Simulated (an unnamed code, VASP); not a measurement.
# Cross-check of PtC between VASP and the unnamed code, part 2 of 2

Aim: how closely do two programs agree when they are given the same cell, functional and k mesh? The cell is generated by rule, not measured, and may not be a known phase. The cell is taken from a series of runs on this material, whose earlier steps may have relaxed, scaled, displaced or heated it; both programs get it as it stands.

VASP 6.6.1 and the unnamed code.

So far. Step 2 (unnamed code: single point, PBEsol): The run ends at a pressure of 4.79 GPa, with forces up to 0.71 eV/Å.

## 3. VASP: single point, PBEsol (continued)

Level of this step: PBEsol; plane waves and PAW (Pt, C); invented cell (VASP).

Numbers of over 12 decimals in the logs are rounded to 6 here.

From OUTCAR (step 3):

```text
ion  position               nearest neighbor table
   1  0.666  0.011  0.332-  11 2.06  11 2.06   8 2.12  10 2.20   7 2.38   7 2.38   4 2.59   4 2.59
                             2 3.10   2 3.10   3 3.13   3 3.13
   2  0.001  0.989  0.001-   8 2.06   8 2.06  11 2.12   9 2.20  12 2.38  12 2.38   5 2.59   5 2.59
                             1 3.10   1 3.10   3 3.13   3 3.13
   3  0.333  0.000  0.667-   9 2.22  10 2.22  10 2.22   9 2.22  12 2.34   7 2.34   6 2.59   6 2.59
                             2 3.13   1 3.13   1 3.13   2 3.13
   4  0.667  0.511  0.335-   7 2.07   7 2.07  10 2.23   8 2.33  11 2.39  11 2.39   1 2.59   1 2.59
                             6 3.11   6 3.11   5 3.14   5 3.14
   5  0.999  0.489  0.999-  12 2.07  12 2.07   9 2.23  11 2.33   8 2.39   8 2.39   2 2.59   2 2.59
                             6 3.11   6 3.11   4 3.14   4 3.14
   6  0.333  0.500  0.667-   7 2.10  12 2.10   9 2.21  10 2.21  10 2.21   9 2.21   3 2.59   3 2.59
                             4 3.11   5 3.11   4 3.11   5 3.11
   7  0.222  0.710  0.444-   4 2.07   4 2.07   6 2.10   3 2.34   1 2.38   1 2.38
   8  0.556  0.792  0.111-   2 2.06   2 2.06   1 2.12   4 2.33   5 2.39   5 2.39
   9  0.889  0.747  0.778-   2 2.20   6 2.21   6 2.21   3 2.22   3 2.22   5 2.23
  10  0.778  0.253  0.556-   1 2.20   6 2.21   6 2.21   3 2.22   3 2.22   4 2.23
  11  0.111  0.208  0.222-   1 2.06   1 2.06   2 2.12   5 2.33   4 2.39   4 2.39
  12  0.444  0.290  0.889-   5 2.07   5 2.07   6 2.10   3 2.34   2 2.38   2 2.38

  LATTYP: Found a base centered orthorhombic cell.
 ALAT       =     3.1153338582
 B/A-ratio  =     5.1961524227
 C/A-ratio  =     1.6648795584

 Subroutine GETGRP returns: Found  4 space group operations
 (whereof  2 operations were pure point group operations)

The static configuration has the point symmetry C_1h.
 The point group associated with its full space group is C_2h.

 Found    172 irreducible k-points:

   k-points           NKPTS =    172   k-points in BZ     NKDIM =    172   number of bands    NBANDS=     54

   dimension x,y,z NGX =    28 NGY =   42 NGZ =   70
   dimension x,y,z NGXF=    56 NGYF=   84 NGZF=  140

   ENCUT  =  600.0 eV  44.10 Ry    6.64 a.u.   6.22 10.36 16.46*2*pi/ulx,y,z

   NELECT =      84.0000    total number of electrons

 k-points in reciprocal lattice and weights: Automatic mesh
   0.00000000  0.00000000  0.00000000       0.002
   0.10000000  0.00000000 -0.00000000       0.007
   0.20000000  0.00000000 -0.00000000       0.007
   0.30000000  0.00000000  0.00000000       0.007
   0.40000000  0.00000000  0.00000000       0.007
   0.50000000  0.00000000  0.00000000       0.003
   0.00000000  0.16666667  0.00000000       0.003
   0.10000000  0.16666667 -0.00000000       0.007
  -0.10000000  0.16666667  0.00000000       0.007
[...]
0.00000000  0.33333333  0.50000000       0.003
   0.00000000  0.50000000  0.50000000       0.002

 average (electrostatic) potential at core
       1 -64.4541       2 -64.4541       3 -64.0506       4 -64.2813       5 -64.2813
       6 -64.3266       7 -45.3788       8 -45.4556       9 -45.3375      10 -45.3375
      11 -45.4556      12 -45.3788

 E-fermi :  10.8204

 k-point     1 :       0.0000    0.0000    0.0000
  band No.  band energies     occupation
    ...
     37       9.4735      2.00000
     38       9.5328      2.00000
     39      10.2270      2.00000
     40      10.5488      2.02804
     41      10.6936      2.00172
     42      10.8997      0.22938
     43      11.0975     -0.02536
     44      11.1696     -0.00483
     45      11.3383     -0.00001
     46      11.9495     -0.00000
    ...

 k-point     2 :       0.1000    0.0000   -0.0000
  band No.  band energies     occupation
    ...
     38       9.3242      2.00000
     39      10.1771      2.00000
     40      10.4762      2.00552
     41      10.6218      2.06826
     42      10.7937      1.29643
     43      11.1212     -0.01574
     44      11.4733     -0.00000
     45      11.5875     -0.00000
     46      11.9209     -0.00000
     47      13.0656     -0.00000
    ...

 k-point     3 :       0.2000    0.0000   -0.0000
  band No.  band energies     occupation
    ...
     38       9.0948      2.00000
     39       9.8677      2.00000
     40      10.2078      2.00000
     41      10.3488      2.00008
     42      10.7060      1.95971
     43      11.2928     -0.00008
     44      11.4523     -0.00000
     45      11.8141     -0.00000
     46      12.5104     -0.00000
     47      13.4218     -0.00000
    ...

  Total        2.5735792      4.2353044      5.2781396      0.0000016      0.2225346      0.0000002
  in kB       31.5282322     51.8855857     64.6610807      0.0000202      2.7262122      0.0000027
  external PRESSURE =      49.3582995 kB  Pullay stress =       0.0000000 kB

  energy-cutoff  :      600.00
  volume of cell :      130.78
      direct lattice vectors                 reciprocal lattice vectors
    -3.115333858  0.000003085  0.000000000    -0.320992945 -0.061774791  0.000000000
     0.000000000  0.000000000 -5.186655658     0.000000000  0.000000000 -0.192802466
     1.557658914 -8.093876330  0.000000000    -0.000000122 -0.123550219  0.000000000

 POSITION                                       TOTAL-FORCE (eV/Angst)
 -----------------------------------------------------------------------------------
     -1.55767     -2.68727     -0.05523        -0.000001     -0.507411      0.199684
     -0.00000     -0.01068     -5.13143         0.000001      0.507411     -0.199684
     -0.00001     -5.39592     -0.00000        -0.000000     -0.000000     -0.000000
     -1.55767     -2.70864     -2.64856         0.000000      0.394255      0.054797
     -1.55767     -8.08319     -2.53810        -0.000000     -0.394255     -0.054797
     -0.00001     -5.39592     -2.59333         0.000000     -0.000000     -0.000000
     -0.00000     -3.59728     -3.68309        -0.000000     -0.056860     -0.576417
     -1.55767     -0.89932     -4.10999        -0.000000     -0.214143      0.708909
     -1.55767     -6.29523     -3.87689         0.000000      0.069764     -0.031039
     -1.55767     -4.49660     -1.30977        -0.000000     -0.069764      0.031039
     -0.00000     -1.79864     -1.07667         0.000000      0.214143     -0.708909
     -0.00001     -7.19456     -1.50356         0.000000      0.056860      0.576417
 -----------------------------------------------------------------------------------
    total drift:                                0.000002     -0.000004      0.000000

  FREE ENERGIE OF THE ION-ELECTRON SYSTEM (eV)
  ---------------------------------------------------
  free  energy   TOTEN  =       -84.9545539737 eV

  energy  without entropy=      -84.9557086818  energy(sigma->0) =      -84.95493888

 total charge
# of ion       s       p       d       tot
------------------------------------------
    1        0.725   0.854   8.108   9.687
    2        0.725   0.854   8.108   9.687
    3        0.648   0.726   8.074   9.448
    4        0.689   0.772   8.100   9.561
    5        0.689   0.772   8.100   9.561
    6        0.719   0.891   8.092   9.701
    7        0.851   1.397   0.000   2.249
    8        0.850   1.398   0.000   2.248
    9        0.845   1.381   0.000   2.225
   10        0.845   1.381   0.000   2.225
   11        0.850   1.398   0.000   2.248
   12        0.851   1.397   0.000   2.249
--------------------------------------------------
tot          9.287  13.221  48.581  71.089

[... 3 further parts left out ...]
```

The run ends at a pressure of 4.94 GPa, with forces up to 0.74 eV/Å.

## 4. Side by side

Known differences besides the potentials themselves: the data sets hold 132 valence electrons in the unnamed code (on its default PAW (the set named soft_2) files) and 84 in VASP; the cutoff is 420 eV in the unnamed code and 600 eV in VASP; the unnamed code makes its cores anew for this functional, VASP keeps those of its PBE data sets. Total energies have different zeros and are not compared.

The two programs side by side:

```
      quantity  unnamed  VASP  difference
pressure (GPa)    4.79  4.94       -0.14
```

Forces on 8 of the 12 atoms, those with the largest forces and the largest differences (eV/Å; atoms numbered as in POSCAR):

```
atom        unnamed x, y, z           VASP x, y, z
 Pt1   0.000, -0.462, 0.183   0.000, -0.507, 0.200
 Pt2   0.000, 0.462, -0.183   0.000, 0.507, -0.200
 Pt4    0.000, 0.361, 0.034    0.000, 0.394, 0.055
 Pt5  0.000, -0.361, -0.034  0.000, -0.394, -0.055
  C7  0.000, -0.046, -0.550  0.000, -0.057, -0.576
  C8   0.000, -0.204, 0.680   0.000, -0.214, 0.709
 C11   0.000, 0.204, -0.680   0.000, 0.214, -0.709
 C12    0.000, 0.046, 0.550    0.000, 0.057, 0.576
```

The forces differ by 18 meV/Å r.m.s., which is 6.4 % of the r.m.s. force of 0.273 eV/Å (both taken over all components).

## 5. Further runs

Further runs change the set-up of one program: the unnamed code's method, potentials or start, or VASP's data sets, cutoff or form of LDA. The table gives the unnamed code less VASP for each quantity, since a change that brings one quantity closer may part another.

```
                                   run  r.m.s. force difference (meV/Å)  pressure (GPa)
                              as above                               18           -0.14
VASP with the data sets Pt_sv_GW and C                              2.9            0.63
```

## 6. What came out

```
r.m.s. force difference (single point, PBEsol) : 6.4 % of the r.m.s. force
```

In words: The r.m.s. force difference is 6.4 % of the r.m.s. force (single point, PBEsol), beyond the 3 % picked in this series as the mark of a large difference. The data sets hold unlike numbers of valence electrons (132 in the unnamed code and 84 in VASP), so part of the differences may come from the potentials. Single point, PBEsol, VASP with the data sets Pt_sv_GW and C: r.m.s. force difference goes from 18 to 2.9 meV/Å; the difference in pressure goes from -0.14 to 0.63 GPa. Such differences can come from data sets, numerical settings and the points named under the comparisons, not from the functional's error against experiment.

[Lines on the potential files, build, host, timing and source positions are cut from VASP's logs without a mark.]

[Logs are printed without paths, hosts, clocks, repeated set-up lines and the standing remarks that a program may print on its own settings, such as how far it seeks lower states.]

[Hosts, paths, dates, database ids (printed as entryN), source tags and the programs' standing remarks are cut or masked in the printed files.]

[VASP runs that did not converge can be left out without a line of their own.]
